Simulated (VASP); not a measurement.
All values below come from PBEsol GGA, VASP's PBE PAW potentials (set 64) (plane waves; VASP).

VASP input:

File POSCAR:
```
FeRh
1
    2.9920900000     0.0000000000     0.0000000000
    0.0000000000     2.9920900000     0.0000000000
    0.0000000000     0.0000000000     2.9920900000
Fe Rh
1 1
Direct
 -0.0044520000  -0.0030610000  -0.0054340000
  0.5044520000   0.5030610000   0.5054340000
```

File KPOINTS:
```
Automatic mesh
0
Gamma
6 6 6
0 0 0
```

INCAR:
```
ALGO = Normal
EDIFF = 1E-6
ENCUT = 300
GGA = PS
ISIF = 2
ISMEAR = -1
ISPIN = 2
LASPH = .TRUE.
LCHARG = .FALSE.
LMAXMIX = 4
LORBIT = 11
LREAL = .FALSE.
LWAVE = .FALSE.
NELM = 100
PREC = Accurate
SIGMA = 0.1
SYSTEM = FeRh
```

POTCAR, in this order: Fe Rh_pv (PBE.64 set). Program: vasp_std. The INCAR's line for the spin-polarised start is left out here.

At this cut-off the stress carries a Pulay error, which pulls relaxed volumes low. The run is ferromagnetic, with the Fe and Rh moments parallel. FeRh is antiferromagnetic at low temperature, an order that this two-atom cell can't hold.

Predict the energy per atom (σ→0), cell moment, pressure, largest force, band gap (on the k-mesh).

```
Quantity                                                    Result
------------------------  ----------------------------------------
energy per atom (σ→0)                               -8.484 eV/atom
cell moment                                                4.12 μB
band gap (on the k-mesh)  none (metal, semimetal or under 0.01 eV)
pressure                                                 -6.40 GPa
largest force                                           0.223 eV/Å
```

OSZICAR:
```
...
DAV:   9    -0.170185633738E+02    0.65552E-02   -0.31744E-02 11040   0.251E+00    0.198E+00
DAV:  10    -0.170057914063E+02    0.12772E-01   -0.38843E-02 11638   0.335E+00    0.684E-01
DAV:  11    -0.170063166055E+02   -0.52520E-03   -0.44963E-03 11146   0.968E-01    0.268E-01
DAV:  12    -0.170062651465E+02    0.51459E-04   -0.46592E-04 10096   0.339E-01    0.111E-01
DAV:  13    -0.170062711718E+02   -0.60253E-05   -0.45199E-04  9804   0.304E-01    0.873E-02
DAV:  14    -0.170062394411E+02    0.31731E-04   -0.11628E-04 10584   0.203E-01    0.284E-02
DAV:  15    -0.170062401249E+02   -0.68383E-06   -0.33500E-06  7736   0.162E-02
   1 F= -.17006240E+02 E0= -.16968060E+02  d E =-.763608E-01  mag=     4.1199
```

The structure comes from a computed database's FeRh entry; how it stands against other phases isn't given here. The cell was not relaxed at this level, atoms are displaced from their ideal sites. The k-mesh is coarse (spacing up to 0.35 per Å, 2π included), so the numbers may not be converged in it.
